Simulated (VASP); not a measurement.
Level of theory: PBE GGA, VASP's PBE PAW potentials (set 64) (plane waves; VASP).

The input files of a VASP run:

KPOINTS:
```
Automatic mesh
0
Gamma
8 8 2
0 0 0
```

### INCAR
```
SYSTEM = MoSe2
PREC = Accurate; ENCUT = 500; LREAL = F
LASPH = T
EDIFF = 1E-6; NELM = 100; ALGO = Normal
LMAXMIX = 4
ISMEAR = 0; SIGMA = 0.05
GGA = PE
IBRION = 2; NSW = 40; ISIF = 3
EDIFFG = -0.02; PSTRESS = 450
LWAVE = F; LCHARG = F
```

File POSCAR:
```
MoSe2
1
    1.5449117524    -2.6758709215     0.0000000000
    1.5449117524     2.6758709215     0.0000000000
    0.0000000000     0.0000000000    11.5717061356
Mo Se
2 4
Direct
  0.3333330000   0.6666670000   0.2500000000
  0.6666670000   0.3333330000   0.7500000000
  0.3333330000   0.6666670000   0.8962876977
  0.6666670000   0.3333330000   0.3962876977
  0.6666670000   0.3333330000   0.1037123023
  0.3333330000   0.6666670000   0.6037123023
```

POTCAR, in this order: Mo_sv Se (PBE.64 set). Program: vasp_std.

Output of the run:

### OUTCAR
```
 ion  position               nearest neighbor table
   1  0.333  0.667  0.250-   4 2.46   5 2.46   4 2.46   5 2.46   4 2.46   5 2.46
   2  0.667  0.333  0.750-   3 2.46   6 2.46   3 2.46   6 2.46   3 2.46   6 2.46
   3  0.333  0.667  0.896-   2 2.46   2 2.46   2 2.46
   4  0.667  0.333  0.396-   1 2.46   1 2.46   1 2.46
   5  0.667  0.333  0.104-   1 2.46   1 2.46   1 2.46
   6  0.333  0.667  0.604-   2 2.46   2 2.46   2 2.46
  LATTYP: Found a hexagonal cell.
 ALAT       =     3.0898280715
 C/A-ratio  =     3.7450970954
 Subroutine PRICEL returns:
 Original cell was already a primitive cell.
 Subroutine GETGRP returns: Found 24 space group operations
The static configuration has the point symmetry D_3d.
 The point group associated with its full space group is D_6h.
The dynamic configuration has the point symmetry D_3d.
 Subroutine INISYM returns: Found 24 space group operations
 Subroutine IBZKPT returns following result:
 Found     20 irreducible k-points:

 Following reciprocal coordinates:
            Coordinates               Weight
  0.000000  0.000000  0.000000      1.000000
  0.125000 -0.000000  0.000000      6.000000
  0.250000 -0.000000  0.000000      6.000000
...
```

**OSZICAR**
```
...
DAV:   1    -0.500005403749E+02   -0.12195E+02   -0.56251E+02  1317   0.193E+02    0.836E+01
DAV:   2    -0.325621009965E+02    0.17438E+02   -0.71859E+01  1326   0.663E+01    0.105E+01
DAV:   3    -0.302129561778E+02    0.23491E+01   -0.73653E+00  1330   0.155E+01    0.547E+00
DAV:   4    -0.297970648139E+02    0.41589E+00   -0.19395E+00  1376   0.986E+00    0.729E+00
DAV:   5    -0.297405795544E+02    0.56485E-01   -0.23896E-01  1501   0.290E+00    0.281E+00
DAV:   6    -0.297413459269E+02   -0.76637E-03   -0.59490E-02  1387   0.149E+00    0.397E-01
DAV:   7    -0.297409497139E+02    0.39621E-03   -0.22407E-03  1473   0.307E-01    0.109E-01
DAV:   8    -0.297409015735E+02    0.48140E-04   -0.25609E-04  1468   0.981E-02    0.431E-02
DAV:   9    -0.297409032297E+02   -0.16563E-05   -0.18483E-05  1329   0.226E-02    0.336E-02
DAV:  10    -0.297408975478E+02    0.56820E-05   -0.63733E-06  1295   0.138E-02    0.569E-03
DAV:  11    -0.297408974350E+02    0.11275E-06   -0.39930E-07   837   0.407E-03
   2 F= -.82875554E+01 E0= -.82862596E+01  d E =0.264577E+01
       N       E                     dE             d eps       ncg     rms          rms(c)
DAV:   1    -0.519430289969E+02   -0.22202E+02   -0.37457E+02  1298   0.164E+02    0.331E+01
DAV:   2    -0.440718969369E+02    0.78711E+01   -0.18113E+02  1422   0.807E+01    0.179E+01
DAV:   3    -0.369838106506E+02    0.70881E+01   -0.36879E+01  1383   0.272E+01    0.115E+01
DAV:   4    -0.368350812217E+02    0.14873E+00   -0.30036E+00  1445   0.811E+00    0.518E+00
DAV:   5    -0.367653434832E+02    0.69738E-01   -0.90309E-01  1466   0.570E+00    0.131E+00
DAV:   6    -0.367554419590E+02    0.99015E-02   -0.98789E-02  1464   0.199E+00    0.572E-01
DAV:   7    -0.367575531632E+02   -0.21112E-02   -0.46514E-03  1437   0.352E-01    0.265E-01
DAV:   8    -0.367577711563E+02   -0.21799E-03   -0.21923E-03  1515   0.226E-01    0.908E-02
DAV:   9    -0.367577393440E+02    0.31812E-04   -0.34390E-04  1503   0.908E-02    0.404E-02
DAV:  10    -0.367577400177E+02   -0.67373E-06   -0.11561E-05  1248   0.180E-02    0.336E-02
DAV:  11    -0.367577367560E+02    0.32617E-05   -0.22741E-05  1466   0.242E-02    0.110E-02
DAV:  12    -0.367577371354E+02   -0.37935E-06   -0.43395E-06  1206   0.113E-02
   3 F= -.11174009E+02 E0= -.11172683E+02  d E =-.240681E+00
       N       E                     dE             d eps       ncg     rms          rms(c)
DAV:   1    -0.366783497606E+02    0.79387E-01   -0.13486E-01  1303   0.301E+00    0.951E-01
DAV:   2    -0.366746091187E+02    0.37406E-02   -0.34979E-02  1406   0.120E+00    0.214E-01
DAV:   3    -0.366734510734E+02    0.11580E-02   -0.11352E-02  1383   0.460E-01    0.140E-01
DAV:   4    -0.366731412272E+02    0.30985E-03   -0.16268E-03  1415   0.253E-01    0.480E-02
DAV:   5    -0.366731507845E+02   -0.95574E-05   -0.14992E-04  1537   0.725E-02    0.624E-02
DAV:   6    -0.366731535737E+02   -0.27891E-05   -0.39296E-05  1474   0.321E-02    0.867E-03
DAV:   7    -0.366731530446E+02    0.52910E-06   -0.63902E-06  1295   0.181E-02
   4 F= -.11175433E+02 E0= -.11174084E+02  d E =-.242105E+00
       N       E                     dE             d eps       ncg     rms          rms(c)
DAV:   1    -0.364706903162E+02    0.20246E+00   -0.82299E+00  1310   0.185E+01    0.262E+00
DAV:   2    -0.363757165733E+02    0.94974E-01   -0.64416E-01  1393   0.527E+00    0.131E+00
DAV:   3    -0.363551124716E+02    0.20604E-01   -0.77582E-02  1555   0.129E+00    0.831E-01
DAV:   4    -0.363507511538E+02    0.43613E-02   -0.26535E-02  1421   0.103E+00    0.806E-01
DAV:   5    -0.363498281713E+02    0.92298E-03   -0.75657E-03  1511   0.409E-01    0.968E-02
DAV:   6    -0.363497204660E+02    0.10771E-03   -0.12197E-03  1476   0.228E-01    0.412E-02
DAV:   7    -0.363497112194E+02    0.92466E-05   -0.71658E-05  1439   0.449E-02    0.190E-02
DAV:   8    -0.363497111824E+02    0.37016E-07   -0.77663E-06  1287   0.164E-02
   5 F= -.11245901E+02 E0= -.11244519E+02  d E =-.704681E-01
       N       E                     dE             d eps       ncg     rms          rms(c)
DAV:   1    -0.363436922414E+02    0.60190E-02   -0.19889E-03  1346   0.287E-01    0.414E-02
DAV:   2    -0.363436680460E+02    0.24195E-04   -0.17354E-04  1425   0.860E-02    0.214E-02
DAV:   3    -0.363436625623E+02    0.54837E-05   -0.23849E-05  1388   0.218E-02    0.120E-02
DAV:   4    -0.363436613872E+02    0.11751E-05   -0.70033E-06  1328   0.171E-02    0.119E-02
DAV:   5    -0.363436615614E+02   -0.17415E-06   -0.12606E-06   728   0.633E-03
   6 F= -.11245915E+02 E0= -.11244550E+02  d E =-.704815E-01
       N       E                     dE             d eps       ncg     rms          rms(c)
DAV:   1    -0.362754155219E+02    0.68246E-01   -0.16024E+00  1270   0.860E+00    0.134E+00
DAV:   2    -0.362503024552E+02    0.25113E-01   -0.28804E-01  1526   0.295E+00    0.735E-01
DAV:   3    -0.362409567616E+02    0.93457E-02   -0.47828E-02  1385   0.108E+00    0.292E-01
DAV:   4    -0.362391088964E+02    0.18479E-02   -0.89658E-03  1396   0.578E-01    0.847E-02
DAV:   5    -0.362391215143E+02   -0.12618E-04   -0.31494E-04  1469   0.986E-02    0.643E-02
DAV:   6    -0.362391279464E+02   -0.64320E-05   -0.48402E-05  1528   0.392E-02    0.352E-02
DAV:   7    -0.362391243659E+02    0.35805E-05   -0.21772E-05  1491   0.265E-02    0.905E-03
DAV:   8    -0.362391239095E+02    0.45637E-06   -0.18667E-06   879   0.848E-03
   7 F= -.11251936E+02 E0= -.11250871E+02  d E =-.602120E-02
       N       E                     dE             d eps       ncg     rms          rms(c)
DAV:   1    -0.362515567975E+02   -0.12432E-01   -0.18444E-02  1291   0.926E-01    0.146E-01
DAV:   2    -0.362512700171E+02    0.28678E-03   -0.35563E-03  1533   0.326E-01    0.817E-02
DAV:   3    -0.362511478326E+02    0.12218E-03   -0.62175E-04  1379   0.122E-01    0.313E-02
DAV:   4    -0.362511261685E+02    0.21664E-04   -0.10138E-04  1389   0.614E-02    0.931E-03
DAV:   5    -0.362511260122E+02    0.15631E-06   -0.34857E-06  1241   0.106E-02
   8 F= -.11252029E+02 E0= -.11250930E+02  d E =-.611442E-02
       N       E                     dE             d eps       ncg     rms          rms(c)
DAV:   1    -0.364562663118E+02   -0.20514E+00   -0.82540E-01  1261   0.705E+00    0.210E+00
DAV:   2    -0.364374638306E+02    0.18802E-01   -0.10863E-01  1356   0.225E+00    0.370E-01
DAV:   3    -0.364336639292E+02    0.37999E-02   -0.35439E-02  1514   0.804E-01    0.303E-01
DAV:   4    -0.364322575411E+02    0.14064E-02   -0.73987E-03  1474   0.511E-01    0.904E-02
DAV:   5    -0.364322225517E+02    0.34989E-04   -0.54573E-04  1475   0.142E-01    0.116E-01
DAV:   6    -0.364322125652E+02    0.99865E-05   -0.89406E-05  1484   0.533E-02    0.202E-02
DAV:   7    -0.364322102430E+02    0.23223E-05   -0.23216E-05  1352   0.330E-02    0.247E-02
DAV:   8    -0.364322089587E+02    0.12843E-05   -0.21883E-06   905   0.104E-02    0.315E-03
DAV:   9    -0.364322091756E+02   -0.21693E-06   -0.15989E-07   676   0.241E-03
   9 F= -.11249349E+02 E0= -.11248200E+02  d E =0.268063E-02
       N       E                     dE             d eps       ncg     rms          rms(c)
DAV:   1    -0.363176152893E+02    0.11459E+00   -0.40953E-01  1261   0.496E+00    0.152E+00
DAV:   2    -0.363082106134E+02    0.94047E-02   -0.52652E-02  1356   0.157E+00    0.256E-01
DAV:   3    -0.363063724996E+02    0.18381E-02   -0.16452E-02  1491   0.553E-01    0.204E-01
DAV:   4    -0.363057225789E+02    0.64992E-03   -0.34888E-03  1466   0.352E-01    0.694E-02
DAV:   5    -0.363057194036E+02    0.31753E-05   -0.28373E-04  1467   0.103E-01    0.855E-02
DAV:   6    -0.363057267540E+02   -0.73504E-05   -0.47144E-05  1470   0.380E-02    0.152E-02
DAV:   7    -0.363057272863E+02   -0.53230E-06   -0.10692E-05  1366   0.227E-02    0.172E-02
DAV:   8    -0.363057277823E+02   -0.49606E-06   -0.11893E-06   725   0.785E-03
  10 F= -.11252598E+02 E0= -.11251483E+02  d E =-.568491E-03
```

### OUTCAR
```
------------------------ aborting loop because EDIFF is reached ----------------------------------------
  FORCE on cell =-STRESS in cart. coord.  units (eV):
  Direction    XX          YY          ZZ          XY          YZ          ZX
  --------------------------------------------------------------------------------------
  Total       25.0897797     25.0899962     25.0235280      0.0000000      0.0000000      0.0000000
  in kB      450.6582955    450.6621854    449.4682939      0.0000000      0.0000000      0.0000000
  external PRESSURE =       0.2629249 kB  Pullay stress =     450.0000000 kB
  volume of cell :       89.20
      direct lattice vectors                 reciprocal lattice vectors
     1.509151609 -2.613938544  0.000000000     0.331311975 -0.191282232  0.000000000
     1.509151609  2.613938544 -0.000000000     0.331311975  0.191282232  0.000000000
    -0.000000000  0.000000000 11.305813596     0.000000000  0.000000000  0.088450070
  FREE ENERGIE OF THE ION-ELECTRON SYSTEM (eV)
  ---------------------------------------------------
  free  energy   TOTEN  =       -36.3057277823 eV

  energy  without entropy=      -36.3034977304  energy(sigma->0) =      -36.30461276
  enthalpy is  TOTEN    =       -11.2525977969 eV   P V=       25.0531299855

 reached required accuracy - stopping structural energy minimisation
```
(Selected blocks of OUTCAR.)

### CONTCAR
```
MoSe2
   1.00000000000000
     1.5091516091170512   -2.6139385442994802    0.0000000000000000
     1.5091516091170512    2.6139385442994802   -0.0000000000000000
    -0.0000000000000000    0.0000000000000000   11.3058135958716832
  Mo              Se
     2     4
Direct
     0.3333330000000032    0.6666669999999968    0.2500000000000000
     0.6666669999999968    0.3333330000000032    0.7500000000000000
     0.3333330000000032    0.6666669999999968    0.9001134722213430
     0.6666669999999968    0.3333330000000032    0.4001134722213357
     0.6666669999999968    0.3333330000000032    0.0998865277786643
     0.3333330000000032    0.6666669999999968    0.5998865277786570
```

Energy and stress use the plane-wave basis of the starting cell. Without a dispersion term in the relaxation, distances and binding between the weakly bound layers, chains or molecules are unreliable, and so is what depends on them.

The compound is MoSe2 in the 2H layered structure. This run relaxes it under an external pressure of 45 GPa. Symmetry was kept, so distortions that lower it aren't found. The k-mesh is coarse (spacing up to 0.30 per Å, 2π included), so the numbers may not be converged in it.
